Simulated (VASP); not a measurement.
Output of a VASP run:

File OSZICAR:
```
       N       E                     dE             d eps       ncg     rms          rms(c)
DAV:   1    -0.170103121090E+03   -0.17010E+03   -0.19574E-04  1896   0.569E-02    0.331E-02
DAV:   2    -0.170103307232E+03   -0.18614E-03   -0.18879E-03  1904   0.184E-01    0.889E-02
DAV:   3    -0.170103080512E+03    0.22672E-03   -0.92452E-04  1984   0.138E-01    0.519E-03
DAV:   4    -0.170103082588E+03   -0.20762E-05   -0.22800E-05  1392   0.162E-02    0.321E-03
DAV:   5    -0.170103082682E+03   -0.94089E-07   -0.79565E-07   712   0.482E-03
   1 F= -.17010308E+03 E0= -.17009818E+03  d E =-.147070E-01
```

OUTCAR:
```
------------------------ aborting loop because EDIFF is reached ----------------------------------------
  FORCE on cell =-STRESS in cart. coord.  units (eV):
  Direction    XX          YY          ZZ          XY          YZ          ZX
  --------------------------------------------------------------------------------------
  Total      -19.9610765    -19.9610779     -0.4546906     -0.0000021      0.0000000      0.0000000
  in kB      -59.0788353    -59.0788393     -1.3457487     -0.0000062      0.0000000      0.0000000
  external PRESSURE =     -39.8344744 kB  Pullay stress =       0.0000000 kB
  volume of cell :      541.33
      direct lattice vectors                 reciprocal lattice vectors
     5.510843592  0.000000000  0.000000000     0.181460421 -0.104766239  0.000000000
     2.755422301  4.772530710  0.000000000     0.000000000  0.209532439  0.000000000
     0.000000000  0.000000000 20.582389880     0.000000000  0.000000000  0.048585223
 POSITION                                       TOTAL-FORCE (eV/Angst)
 -----------------------------------------------------------------------------------
      5.51084      1.59084      7.09097        -0.000000      0.000000     -0.001628
      2.75542      1.59084      7.09097         0.000000      0.000000     -0.001628
      6.88855      3.97711      7.09097         0.000000      0.000000     -0.001628
      4.13313      3.97711      7.09097        -0.000000      0.000000     -0.001628
      0.00000      0.00000      9.20386         0.000000     -0.000000      0.030321
      2.75542      0.00000      9.20386         0.000000     -0.000000      0.030321
      1.37771      2.38627      9.20386         0.000000     -0.000000      0.030321
      4.13313      2.38627      9.20386        -0.000000     -0.000000      0.030321
      5.51084      1.59084     11.37853         0.000000      0.000000     -0.030321
      2.75542      1.59084     11.37853         0.000000      0.000000     -0.030321
      6.88855      3.97711     11.37853        -0.000000      0.000000     -0.030321
      4.13313      3.97711     11.37853         0.000000      0.000000     -0.030321
      0.00000      0.00000     13.49142        -0.000000     -0.000000      0.001628
      2.75542      0.00000     13.49142         0.000000     -0.000000      0.001628
      1.37771      2.38627     13.49142         0.000000     -0.000000      0.001628
      4.13313      2.38627     13.49142        -0.000000     -0.000000      0.001628
 -----------------------------------------------------------------------------------
    total drift:                                0.001283      0.000741      0.000486
  FREE ENERGIE OF THE ION-ELECTRON SYSTEM (eV)
  ---------------------------------------------------
  free  energy   TOTEN  =      -170.1030826819 eV

  energy  without entropy=     -170.0883757226  energy(sigma->0) =     -170.09818036

 total charge

# of ion       s       p       d       tot
------------------------------------------
    1        0.647   0.583   5.929   7.159
    2        0.647   0.583   5.929   7.159
    3        0.647   0.583   5.929   7.159
    4        0.647   0.583   5.929   7.159
    5        0.656   0.765   6.017   7.438
    6        0.656   0.765   6.017   7.438
    7        0.656   0.765   6.017   7.438
    8        0.656   0.765   6.017   7.438
    9        0.656   0.765   6.017   7.438
   10        0.656   0.765   6.017   7.438
   11        0.656   0.765   6.017   7.438
   12        0.656   0.765   6.017   7.438
   13        0.647   0.583   5.929   7.159
   14        0.647   0.583   5.929   7.159
   15        0.647   0.583   5.929   7.159
   16        0.647   0.583   5.929   7.159
--------------------------------------------------
tot         10.425  10.783  95.565 116.773
```
(Selected blocks of OUTCAR.)

**POSCAR**
```
Os16
1
    5.5108435923     0.0000000000     0.0000000000
    2.7554223008     4.7725307101     0.0000000000
    0.0000000000     0.0000000000    20.5823898804
Os
16
Direct
  0.8333330000   0.3333330000   0.3445163856
  0.3333330000   0.3333330000   0.3445163856
  0.8333330000   0.8333330000   0.3445163856
  0.3333330000   0.8333330000   0.3445163856
  0.0000000000   0.0000000000   0.4471716187
  0.5000000000   0.0000000000   0.4471716187
  0.0000000000   0.5000000000   0.4471716187
  0.5000000000   0.5000000000   0.4471716187
  0.8333330000   0.3333330000   0.5528283813
  0.3333330000   0.3333330000   0.5528283813
  0.8333330000   0.8333330000   0.5528283813
  0.3333330000   0.8333330000   0.5528283813
  0.0000000000   0.0000000000   0.6554836144
  0.5000000000   1.0000000000   0.6554836144
  0.0000000000   0.5000000000   0.6554836144
  0.5000000000   0.5000000000   0.6554836144
```

Problem. Write an INCAR and KPOINTS that could have produced this output.

Solution. This is not unique; one that fits is the input of the run itself, PBE GGA, plane waves, VASP's PBE PAW potentials (set 64).

INCAR:
```
! general
SYSTEM  = Os16
PREC    = Normal
ENCUT   = 400
LREAL   = .FALSE.
LASPH   = .TRUE.

! electronic loop
EDIFF   = 1E-6
NELM    = 100
NELMIN  = 4
ALGO    = Normal
LMAXMIX = 6

! smearing
ISMEAR  = 1
SIGMA   = 0.1

! functional
GGA     = PE

! output
LWAVE   = .FALSE.
LCHARG  = .FALSE.
LORBIT  = 11
LVHAR   = .TRUE.

! other
LDIPOL  = .TRUE.
IDIPOL  = 3
DIPOL   = 0.5 0.5 0.5
```

### KPOINTS
```
Automatic
0
Gamma
  6 6 1
0 0 0
```

POTCAR, in this order: Os (PBE.64 set). Program: vasp_std. Read from the step before: WAVECAR.

The cell is a thin slab with vacuum, built from Os (hcp): (001) face.
